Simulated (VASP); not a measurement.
```
CELL_PARAMETERS angstrom
      0.00000     2.57346     2.67584
      2.52879     0.00000     2.67584
      2.52879     2.57346     0.00000
ATOMIC_POSITIONS crystal
  Mg 0.00000 0.00000 0.00000
  S  0.48796 0.51204 0.51204
```

Level of theory: PBE GGA, VASP's PBE PAW potentials (set 64) (plane waves; VASP). Settings: 400 eV cut-off, 8×8×8 Γ-centred mesh, Gaussian smearing of 0.050 eV, potentials Mg S.

Problem. Predict the energy per atom (σ→0), pressure, largest force.

Solution. 
- energy per atom (σ→0): -4.235 eV/atom
- pressure: 2.36 GPa
- largest force: 0.01127 Ry/bohr

The absolute energy has meaning only against runs of the same code, potentials and settings.

The compound is MgS in the rock salt structure. The cell was not relaxed at this level, atoms are displaced from their ideal sites.
